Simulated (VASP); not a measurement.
Write the native input for VASP 6.6.1 that does the following.

```
Task                               : relaxation of cell and atoms
Functional                         : r2SCANh
Potentials or basis                : VASP PAW PBE potentials, release 64 (Tl_d, B)
Cutoff                             : 600 eV
k mesh                             : 4 × 4 × 4
Occupations                        : gaussian, width 0.05 eV
Spin                               : no spin polarisation
Grid for exact exchange (PRECFOCK) : Fast
Exchange at q = 0                  : default
Further INCAR settings             : ALGO = Normal; EDIFF = 1e-06; IBRION = 2; EDIFFG = -0.005; NSW = 60; ISIF = 3
```

TlB:

```
Tl B
1.0
     0.00000    2.91228    2.91228
     2.91228    0.00000    2.91228
     2.91228    2.91228    0.00000
Tl B
1 1
Direct
  0.75000 0.75000 0.75000
  0.00000 0.00000 0.00000
```

The cell was built by a generator and needn't be a form met in nature.

The input as run:

POSCAR

```
TlB
1.0
    0.0000000000      2.9122838200      2.9122838200
    2.9122838200      0.0000000000      2.9122838200
    2.9122838200      2.9122838200      0.0000000000
Tl B
1 1
Direct
    0.7500000000      0.7500000000      0.7500000000
    0.0000000000      0.0000000000      0.0000000000
```

INCAR.step1

```
PREC = Accurate
ENCUT = 600
EDIFF = 1E-5
ISMEAR = 0
SIGMA = 0.05
LREAL = False
LASPH = True
NELM = 100
ALGO = Normal
LWAVE = True
LCHARG = False
GGA = PE
```

INCAR.step2

```
PREC = Accurate
ENCUT = 600
EDIFF = 1E-6
ISMEAR = 0
SIGMA = 0.05
LREAL = False
LASPH = True
NELM = 100
ALGO = Normal
ISIF = 3
LWAVE = False
LCHARG = False
METAGGA = R2SCAN
LHFCALC = True
AEXX = 0.1
LMIXTAU = True
PRECFOCK = Fast
IBRION = 2
NSW = 60
EDIFFG = -0.005
ISTART = 1
```

KPOINTS

```
Automatic mesh
0
Gamma
  4 4 4
```

Potentials or basis: VASP PAW PBE potentials, release 64 (Tl_d, B).

The run is started by

```sh
$ cat potpaw_PBE.64/Tl_d/POTCAR potpaw_PBE.64/B/POTCAR > POTCAR
$ cp INCAR.step1 INCAR
$ mpirun -np 1 vasp_std > vasp.out
$ cp INCAR.step2 INCAR
$ mpirun -np 1 vasp_std > vasp.out
```

It gave:

```json
{
  "Relaxed volume": "20.25 Å³/atom",
  "Relaxed cell": "a = 3.855 Å, b = 3.855 Å, c = 3.855 Å, α = 60.00°, β = 60.00°, γ = 60.00°",
  "Space group after relaxing (to 0.05 Å)": "F-43m (No. 216)",
  "Energy gained by relaxing": "136.2 meV/atom",
  "Ionic steps": "5",
  "Pressure after relaxing": "0.0 GPa",
  "Band gap on the k mesh": "none (metal or under the smearing width)"
}
```

Caveat: the k mesh is coarse (spacing up to 0.47 Å⁻¹), so the values aren't converged, least of all with exact exchange; the volume moved by over 15 % at a fixed basis, so the end points are rough; the PAW data sets were made with another functional, which shifts forces and pressure a little.

Wall time 11 min on 1 thread of Intel(R) Xeon(R) Platinum 8375C CPU @ 2.90GHz (Ice Lake), with other jobs on the host, peak memory 0.23 GiB.
